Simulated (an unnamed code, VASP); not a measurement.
**Two plane-wave programs on SbMoPbF3 (an interface model)**

The input INCAR:

```
PREC     = Accurate       # precision mode
ENCUT    = 520            # plane-wave cutoff, eV
EDIFF    = 1E-6           # SCF threshold, eV
ISMEAR   = 1              # smearing method
SIGMA    = 0.1212         # smearing width, eV
LREAL    = False          # projectors in reciprocal space
LASPH    = True           # aspherical terms in the spheres
NELM     = 100            # most SCF steps
ALGO     = Fast           # electronic algorithm
ISIF     = 2              # what is computed and relaxed
LWAVE    = False          # write WAVECAR
LCHARG   = False          # write CHGCAR
GGA      = PE             # functional
NBANDS   = 36             # bands
```

KPOINTS

```
Automatic mesh
0
Gamma
  4 5 3
```

The input POSCAR:

```
SbMoPbF3
1.0
    4.5174960000      0.0140650000      0.0174770000
    0.0117270000      3.8399850000      0.0230240000
    0.0269560000      0.0425900000      7.0596650000
F Mo Pb Sb
3 1 1 1
Direct
    0.6353930000      0.8689280000      0.3633850000
    0.1215660000      0.8534910000      0.1139980000
    0.6473220000      0.3791040000      0.1224090000
    0.6418900000      0.8843880000      0.1322900000
    0.2023450000      0.1660790000      0.7872670000
    0.7249570000      0.7177700000      0.7784250000
```

Input for the unnamed code:

```yaml
crystal:
  lattice:
    - [4.517496, 0.014065, 0.017477]
    - [0.011727, 3.839985, 0.023024]
    - [0.026956, 0.04259, 7.059665]
  atoms:
    - { symbol: F, position: [0.635393, 0.868928, 0.363385] }
    - { symbol: F, position: [0.121566, 0.853491, 0.113998] }
    - { symbol: F, position: [0.647322, 0.379104, 0.122409] }
    - { symbol: Mo, position: [0.64189, 0.884388, 0.13229] }
    - { symbol: Pb, position: [0.202345, 0.166079, 0.787267] }
    - { symbol: Sb, position: [0.724957, 0.71777, 0.778425] }
kpoints:
  mp_grid: { grid: [4, 5, 3], shift: [0.0, 0.0, 0.0] }
magnetization:
  spin_polarized: false
scf:
  occupations: { method: cold, width: 0.1212 }
  lower_state_search: "off"
  max_iter: 200
hamiltonian:
  pseudopotentials: { kind: paw }
  xc: pbe
basis:
  ecutwfc: 420
  fft_grid_basis: typed
output:
  forces: true
  stress: true
  eigenvalues: true
  bader: true
  populations: true
  elf: true
  write_potential: true
  volumetric_format: npy
  dos:
    e_range: [-12, 8]
    de: 0.05
    projected: { site_lists: { F: [F], Mo: [Mo], Pb: [Pb], Sb: [Sb] } }
checkpoint:
  read: saved_state
```

Alike in both runs: task single point; functional PBE; k mesh 4 × 5 × 3; no spin polarisation.

|  | VASP | unnamed code |
| --- | --- | --- |
| version | VASP 6.6.1 | unnamed code |
| potentials or method | VASP PAW PBE potentials, release 64 (F, Mo_sv, Pb_d, Sb) | PAW plane waves |
| plane-wave cutoff (eV) | 520 | 420 |
| occupations | methfessel-paxton of order 1, width 0.1212 eV | cold, width 0.1212 eV |
| valence electrons in the cell | 54 | 64 |

```tsv
	VASP	unnamed code	unnamed code less VASP
pressure (GPa)	20.8	20.7	-0.15
largest component of the traceless stress (GPa)	18.33	18.06	-0.267
rms of the force components (eV/Å)	4.311	4.199	-0.1125
```

Atom by atom the forces differ by 0.116 eV/Å (rms over components). The two sets of potentials don't hold the same shells in valence.

Caveats: so large a pressure means that the cell lies far from this level's equilibrium, or that cutoff or potentials fall short (VASP). Spin-orbit coupling is left out, which matters for the levels of Pb, Sb.
